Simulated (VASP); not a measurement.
All values below come from PW91 GGA, VASP's PBE PAW potentials (set 64) (plane waves; VASP).

VASP input:

KPOINTS:
```
Automatic mesh
0
Gamma
8 8 8
0 0 0
```

### INCAR
```
SYSTEM=EuS
PREC=Accurate; ENCUT=520; LREAL=.FALSE.
LASPH=.TRUE.
EDIFF=1E-7; NELM=100; ALGO=Normal
LMAXMIX=6
ISMEAR=0; SIGMA=0.05
GGA=91
ISIF=2
LWAVE=.FALSE.; LCHARG=.FALSE.
```

File POSCAR:
```
EuS
1
    0.0000000000     2.9940615286     2.9940615286
    2.9940615286     0.0000000000     2.9940615286
    2.9940615286     2.9940615286     0.0000000000
Eu S
1 1
Direct
  0.0000000000   0.0000000000   0.0000000000
  0.5000000000   0.5000000000   0.5000000000
```

POTCAR, in this order: Eu_2 S (PBE.64 set). Program: vasp_std.

The 4f electrons are frozen in the core of the lanthanide potential, so 4f levels, which can set the real gap, and their magnetism are missing.

**Question.** Predict the energy per atom (σ→0), pressure, band gap (on the k-mesh).

**Answer.** 
* **energy per atom (σ→0)**: -5.358 eV/atom
* **band gap (on the k-mesh)**: 2.14 eV
* **pressure**: -3.01 GPa

File OSZICAR:
```
...
DAV:   7    -0.107098471744E+02   -0.10064E-01   -0.16004E-01  1092   0.262E+00    0.349E+00
DAV:   8    -0.107148471421E+02   -0.50000E-02   -0.18915E-02   924   0.958E-01    0.189E-01
DAV:   9    -0.107151176519E+02   -0.27051E-03   -0.91512E-04   918   0.266E-01    0.129E-01
DAV:  10    -0.107153820731E+02   -0.26442E-03   -0.44779E-04   966   0.143E-01    0.851E-02
DAV:  11    -0.107153623216E+02    0.19752E-04   -0.16923E-04  1028   0.719E-02    0.235E-02
DAV:  12    -0.107153617752E+02    0.54632E-06   -0.60559E-06  1049   0.208E-02    0.825E-03
DAV:  13    -0.107153617728E+02    0.24758E-08   -0.80772E-07  1084   0.569E-03
   1 F= -.10715362E+02 E0= -.10715362E+02  d E =-.849133E-12
```

The compound is EuS in the rock salt structure. This cell is one point of a volume scan, at 1.06 of the reference volume.
